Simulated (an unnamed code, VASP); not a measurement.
Two plane-wave programs on NaB5

File INCAR:

```
SYSTEM = NaB5
PREC = Accurate ; ENCUT = 600
EDIFF = 1E-6 ; ISMEAR = 0
SIGMA = 0.1 ; LREAL = .False.
LASPH = .True. ; NELM = 100
ALGO = Normal ; ISIF = 3
LWAVE = .False. ; LCHARG = .False.
GGA = PE ; IBRION = 2
NSW = 90 ; EDIFFG = -0.04
```

File KPOINTS:

```
regular mesh
0
Gamma
  6 6 6
  0 0 0
```

File POSCAR:

```
NaB5
1.0
    4.4420188500      0.0000000000      0.0000000000
   -2.2210094200      3.8469011600      0.0000000000
    0.0000000000      0.0000000000      3.7101789500
Na B
1 5
Direct
    0.0000000000      0.0000000000      0.0000000000
    0.3333333300      0.6666666700      0.0000000000
    0.6666666700      0.3333333300      0.0000000000
    0.5000000000      0.0000000000      0.5000000000
    0.5000000000      0.5000000000      0.5000000000
    0.0000000000      0.5000000000      0.5000000000
```

Input for the unnamed code:

```yaml
crystal:
  lattice:
    - [4.44201885, 0.0, 0.0]
    - [-2.22100942, 3.84690116, 0.0]
    - [0.0, 0.0, 3.71017895]
  atoms:
    - { symbol: Na, position: [0.0, 0.0, 0.0] }
    - { symbol: B, position: [0.33333333, 0.66666667, 0.0] }
    - { symbol: B, position: [0.66666667, 0.33333333, 0.0] }
    - { symbol: B, position: [0.5, 0.0, 0.5] }
    - { symbol: B, position: [0.5, 0.5, 0.5] }
    - { symbol: B, position: [0.0, 0.5, 0.5] }
basis:
  ecutwfc: 420
kpoints:
  mp_grid: { grid: [6, 6, 6] }
hamiltonian:
  xc: pbe
scf:
  occupations: { method: gaussian, width: 0.1 }
  lower_state_search: "off"
output:
  forces: true
  stress: true
  eigenvalues: true
relax:
  adjacent_minimum: "off"
  f_tol: 0.04
  max_steps: 70
  cell: { stress_tol: 0.4 }
```

Change from the starting cell: species swapped into the YRh5 type (P6/mmm, No. 191).

Alike in both runs: task relaxation of cell and atoms; functional PBE; k mesh 6 × 6 × 6; occupations gaussian, width 0.1 eV; no spin polarisation.

```csv
,VASP,unnamed code
version,VASP 6.6.1,unnamed code
potentials or method,"VASP PAW PBE potentials, release 64 (Na_pv, B)","scalar-relativistic, plane waves, PAW"
plane-wave cutoff (eV),600,420
valence electrons in the cell,22,24
```

The unnamed code gave:

| Property | Result |
| --- | --- |
| gap on the k mesh at the Fermi level, each at its own relaxed structure (eV) | none |
| relaxed volume (Å³/atom) | 7.90 |
| relaxed cell length with the largest relative difference (Å) | 4.375 |
| energy change over the relaxation (meV/atom) | -645 |

Estimate VASP's values.

gap on the k mesh at the Fermi level, each at its own relaxed structure (eV): none; relaxed volume (Å³/atom): 7.89; relaxed cell length with the largest relative difference (Å): 4.371; energy change over the relaxation (meV/atom): -645.

A gap of «none» marks a metal or a gap that the smearing closes. The two sets of potentials don't hold the same shells in valence.

Caveats: the volume moved by over 15 % (VASP).

Time and hardware:

- unnamed code: 21 s of wall time on 1 thread of an Arm Neoverse V2, started by `dft run input.yaml --threads 1 --pin off --max-ram 2048MiB --backend cpu --events-out ev --progress --plain --runs-dir out`.

Each time is that of a single run on a host shared with other jobs, which can slow it. The unnamed code's time covers its whole relaxation, of 10 steps. The unnamed code was a development build. These times show the scale of the cost.
